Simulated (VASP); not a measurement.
# La2Zn5Pb (P1) in VASP: single point with BLYP

Aim: the single point of La2Zn5Pb with BLYP.

Program: VASP 6.6.1. These are calculated values, not measurements. Logs are shortened: lines on timing, memory, paths and dates and some standing lists are left out, and cuts for length are marked.

## Step 1: The cell of the first run

The typed cell holds 16 atoms: a = 4.518 Å, b = 8.866 Å, c = 9.462 Å, α = 91.95°, β = 91.34°, γ = 75.87°.

## Step 2: Single point, BLYP

Input file INCAR:

```
AGGAC = 1.0
AGGAX = 1.0
ALDAC = 0.0
ALDAX = 1.0
ALGO = Normal
EDIFF = 1E-6
ENCUT = 520
GGA = B5
ISIF = 2
ISMEAR = 0
LASPH = True
LCHARG = False
LREAL = Auto
LWAVE = False
NBANDS = 110
NELM = 80
PREC = Accurate
SIGMA = 0.0112
```

Input file KPOINTS:

```
Automatic mesh
0
Gamma
  4 2 2
  0.5 0 0
```

Input file POSCAR:

```
La2Zn5Pb
1.0
    4.5173800000      0.0253650000      0.0540770000
    2.2118100000     -8.5848260000      0.1524700000
   -0.1088910000      0.1366570000     -9.4605870000
La Pb Zn
4 2 10
Direct
    0.8033820000      0.4079310000      0.7557960000
    0.1979570000      0.5900670000      0.2517790000
    0.9915400000      0.0024320000      0.0094480000
    0.9963990000      0.9952400000      0.5100810000
    0.4531150000      0.1070370000      0.7562750000
    0.5743960000      0.8951570000      0.2555660000
    0.1775840000      0.6332050000      0.8942400000
    0.8148800000      0.3739130000      0.3938150000
    0.8177800000      0.3742710000      0.1077360000
    0.1925120000      0.6177480000      0.6186440000
    0.3416780000      0.3199020000      0.9911130000
    0.6674450000      0.6945660000      0.4884080000
    0.6565090000      0.6878640000      0.0130730000
    0.3543200000      0.3077740000      0.5180990000
    0.5891220000      0.7978150000      0.7552320000
    0.4072640000      0.2063220000      0.2484880000
```

Potentials or basis: VASP PAW PBE potentials, release 64 (La, Pb_d, Zn).

On the command line:

```console
> cat potpaw_PBE.64/La/POTCAR potpaw_PBE.64/Pb_d/POTCAR potpaw_PBE.64/Zn/POTCAR > POTCAR
> mpirun -np 1 vasp_std > vasp.out
```

OUTCAR:

```text
EDIFF = 1E-6
   ENCUT = 520
   GGA = B5
   ISIF = 2
   ISMEAR = 0
   LASPH = True
   LREAL = Auto
   NELM = 80
   PREC = Accurate

 ion  position               nearest neighbor table
   1  0.803  0.408  0.756-   7 3.15  10 3.18  10 3.20  11 3.23  14 3.24   7 3.31  11 3.32  14 3.33
                             9 3.35  15 3.35   5 3.42   5 3.45
   2  0.198  0.590  0.252-   9 3.13   8 3.22   8 3.26  12 3.26  13 3.27   9 3.28  16 3.30  12 3.31
                            11 3.34   6 3.40   6 3.53
   3  0.992  0.002  0.009-   9 3.30   7 3.33   6 3.33   5 3.36   6 3.45   5 3.50
   4  0.996  0.995  0.510-   6 3.27  12 3.35   5 3.36   5 3.37   6 3.52
   5  0.453  0.107  0.756-  15 2.66  11 2.84  14 2.88   4 3.36   3 3.36   4 3.37   1 3.42   1 3.45
                             3 3.50
   6  0.574  0.895  0.256-  16 2.68  12 2.84  13 2.86   4 3.27   3 3.33   2 3.40   3 3.45   4 3.52
                             2 3.53
   7  0.178  0.633  0.894-  13 2.56  13 2.56  10 2.61  11 2.87  15 2.98  15 3.00   1 3.15   1 3.31
                             3 3.33
   8  0.815  0.374  0.394-  14 2.61  14 2.62   9 2.71  12 2.87  16 2.93   2 3.22   2 3.26
   9  0.818  0.374  0.108-  11 2.54  11 2.57   8 2.71  13 2.87  16 3.01  16 3.02   2 3.13   2 3.28
                             3 3.30   1 3.35
  10  0.193  0.618  0.619-  12 2.60   7 2.61  12 2.74  14 2.80  15 2.93   1 3.18   1 3.20
  11  0.342  0.320  0.991-   9 2.54   9 2.57  16 2.65   5 2.84   7 2.87   1 3.23   1 3.32   2 3.34

  12  0.667  0.695  0.488-  10 2.60  15 2.66  10 2.74   6 2.84   8 2.87   2 3.26   2 3.31   4 3.35

  13  0.657  0.688  0.013-   7 2.56   7 2.56  15 2.64   6 2.86   9 2.87   2 3.27
  14  0.354  0.308  0.518-   8 2.61   8 2.62  16 2.67  10 2.80   5 2.88   1 3.24   1 3.33
  15  0.589  0.798  0.755-  13 2.64  12 2.66   5 2.66  10 2.93   7 2.98   7 3.00   1 3.35
  16  0.407  0.206  0.248-  11 2.65  14 2.67   6 2.68   8 2.93   9 3.01   9 3.02   2 3.30

  LATTYP: Found a triclinic cell.
 ALAT       =    10.8898591511
 B/A-ratio  =     1.8243618334
 C/A-ratio  =     0.4148607256
 COS(alpha) =     0.0017146782
 COS(beta)  =     0.6136917916
 COS(gamma) =     0.6954377704

  Lattice vectors:

 A1 = (  -6.7291900000,   8.5594610000,  -0.2065470000)
 A2 = (  -0.0151310000,  17.3316740000,  -9.7114500000)
 A3 = (  -4.5173800000,  -0.0253650000,  -0.0540770000)

Analysis of symmetry for initial positions (statically):
=====================================================================
 Subroutine PRICEL returns:
 Original cell was already a primitive cell.

 Routine SETGRP: Setting up the symmetry group for a
 triclinic supercell.

 Subroutine GETGRP returns: Found  1 space group operations
 (whereof  1 operations were pure point group operations)
[... 137 lines left out ...]
   PSTRESS=    0.0 pullay stress
   NELECT =     192.0000    total number of electrons
   NUPDOWN=      -1.0000    fix difference up-down
   EMIN   =  10.00;   EMAX   =-10.00  energy-range for DOS
   EFERMI =   0.00;   METHOD = LEGACY
   ISMEAR =     0;   SIGMA  =   0.01  broadening in eV -4-tet -1-fermi 0-gaus
   EFERMI_NEDOS =   21; number of points for ismear=-14 and -15
   IALGO  =     38    algorithm
   IMIX   =      4    mixing-type and parameters
     AMIX     =   0.40;   BMIX     =  1.00
     AMIX_MAG =   1.60;   BMIX_MAG =  1.00
  volume/ion in A,a.u.               =      22.96       154.91
  Fermi-wavevector in a.u.,A,eV,Ry     =   1.318777  2.492127 23.662875  1.739172
  Thomas-Fermi vector in A             =   2.448722
   LORBIT       =      0    0 simple, 1 ext, 2 COOP (PROOUT), +10 PAW based schemes
   GGA     = B5    functional components
   LHFCALC =     F    Hartree Fock is set to
   AEXX    =    0.0000 exact exchange contribution
   IVDW    =     0    specifies the selected vdW correction
   LEPSILON=     F    determine dielectric tensor
   LRPA    =     F    only Hartree local field effects (RPA)
 non-spin polarized calculation
 Gauss-broadening in eV      SIGMA  =   0.01
  energy-cutoff  :      520.00
  volume of cell :      367.29
 maximum number of plane-waves:      9917
 NGX is ok and might be reduce to    36
   NGX = 17   NGY = 33   NGZ = 35

 number of electron     192.0000006 magnetization

 Free energy of the ion-electron system (eV)
  ---------------------------------------------------
  ext. energy  EPLUGINS =         0.00000000
  ---------------------------------------------------
  free energy    TOTEN  =       -31.72307069 eV

  energy without entropy =      -31.72104939  energy(sigma->0) =      -31.72206004

 E-fermi :   5.8026     XC(G=0):  -9.8313

 val. band max:        5.7988687654   @ k =   0.3750   0.5000   0.5000
 cond. band min:       5.8033479822   @ k =   0.3750  -0.0000   0.5000
 fundamental gap:      0.0044792168
 Fermi energy:         5.8025956790

 k-point     1 :       0.1250   -0.0000    0.0000
  band No.  band energies     occupation
      1     -27.2942      2.00000
      2     -27.2533      2.00000
      3     -26.9861      2.00000
      4     -26.9615      2.00000
      5     -11.1646      2.00000
      6     -11.1227      2.00000
[... 877 lines left out ...]
    107       7.2340      0.00000
    108       7.2585      0.00000
 [bands above 108 left out]

------------------------ aborting loop because EDIFF is reached ----------------------------------------

  FORCE on cell =-STRESS in cart. coord.  units (eV):
  Direction    XX          YY          ZZ          XY          YZ          ZX
  --------------------------------------------------------------------------------------
  -------------------------------------------------------------------------------------
  Total        8.8034759      7.1510806      3.3994393     -0.9232464      0.8590860     -2.2064098
  in kB       38.4019208     31.1939551     14.8288017     -4.0273223      3.7474465     -9.6246501
  external PRESSURE =      28.1415592 kB  Pullay stress =       0.0000000 kB

 VOLUME and BASIS-vectors are now :
 -----------------------------------------------------------------------------
  energy-cutoff  :      520.00
  volume of cell :      367.29
      direct lattice vectors                 reciprocal lattice vectors
     4.517380000  0.025365000  0.054077000     0.221068232  0.056925830 -0.001722201
     2.211810000 -8.584826000  0.152470000     0.000673463 -0.116341070 -0.001688284
    -0.108891000  0.136657000 -9.460587000     0.001274486 -0.001549602 -0.105738739

 POSITION                                       TOTAL-FORCE (eV/Angst)
 -----------------------------------------------------------------------------------
      4.44915     -3.37835     -7.04463        -0.183443     -0.169631      0.006383
      2.17195     -5.02619     -2.28130         0.387187      0.123882      0.025756
      4.48351      0.00556     -0.03539         0.217935     -0.043396      0.079436
      6.64685     -8.44898     -4.62004         0.260541     -0.064919     -0.004113
      2.20129     -0.80405     -7.11398        -0.002933     -0.291146     -0.062779
      4.54685     -7.63527     -2.25026        -0.428360      0.268246      0.095249
[... 8 lines left out ...]
      4.34367     -6.73095     -6.99144        -0.041102      0.624522      0.027960
      2.26905     -1.72695     -2.29736        -0.049650     -0.541592     -0.084122
 -----------------------------------------------------------------------------------
    total drift:                               -0.007412      0.010328     -0.004083

  FREE ENERGIE OF THE ION-ELECTRON SYSTEM (eV)
  ---------------------------------------------------
  free  energy   TOTEN  =       -31.7230706922 eV

  energy  without entropy=      -31.7210493904  energy(sigma->0) =      -31.72206004
```

OSZICAR:

```text
N       E                     dE             d eps       ncg     rms          rms(c)
[... 44 lines left out ...]
DAV:  45    -0.317231034800E+02    0.93205E-04   -0.25479E-04  3304   0.444E-02    0.336E-02
DAV:  46    -0.317230953010E+02    0.81790E-05   -0.58493E-05  2576   0.219E-02    0.290E-02
DAV:  47    -0.317230919987E+02    0.33023E-05   -0.19157E-05  2032   0.123E-02    0.272E-02
DAV:  48    -0.317230896485E+02    0.23502E-05   -0.11745E-05  1912   0.117E-02    0.263E-02
DAV:  49    -0.317230837522E+02    0.58963E-05   -0.13033E-05  2104   0.114E-02    0.247E-02
DAV:  50    -0.317230766521E+02    0.71000E-05   -0.30020E-05  2624   0.172E-02    0.230E-02
DAV:  51    -0.317230702756E+02    0.63765E-05   -0.33937E-05  2328   0.178E-02    0.196E-02
DAV:  52    -0.317230706922E+02   -0.41655E-06   -0.53740E-06  1824   0.926E-03
   1 F= -.31723071E+02 E0= -.31722060E+02  d E =-.202130E-02
```

It took 41 min on 1 thread of Intel Xeon Platinum 8259CL at 2.50GHz (Skylake/Cascade Lake), shared host; peak memory 0.56 GiB.

What came out:

* Free energy: -31.7231 eV
* Pressure: 2.8 GPa
* Largest force: 0.626 eV/Å
* Band gap on the k mesh: zero (bands 96 and 97 overlap by 0.46 eV)

Forces in eV/Å, atoms in the order of the input:
```
La  -0.183 -0.170  0.006
La   0.387  0.124  0.026
La   0.218 -0.043  0.079
La   0.261 -0.065 -0.004
Pb  -0.003 -0.291 -0.063
Pb  -0.428  0.268  0.095
Zn   0.138 -0.002  0.019
Zn  -0.009  0.130 -0.008
Zn  -0.081 -0.007 -0.212
Zn   0.197 -0.262  0.301
Zn  -0.025  0.048 -0.018
Zn  -0.190  0.275 -0.301
Zn  -0.061  0.014 -0.065
Zn  -0.130 -0.100  0.202
Zn  -0.041  0.625  0.028
Zn  -0.050 -0.542 -0.084
```

Stress tensor (GPa, compression positive):
```
 3.84 -0.40 -0.96
-0.40  3.12  0.37
-0.96  0.37  1.48
```

Caveat: the k points lie up to 0.37 Å⁻¹ apart; the PAW data sets were made with another functional, which shifts forces and pressure a little; spin-orbit coupling is left out, which moves the levels of the heavy elements.
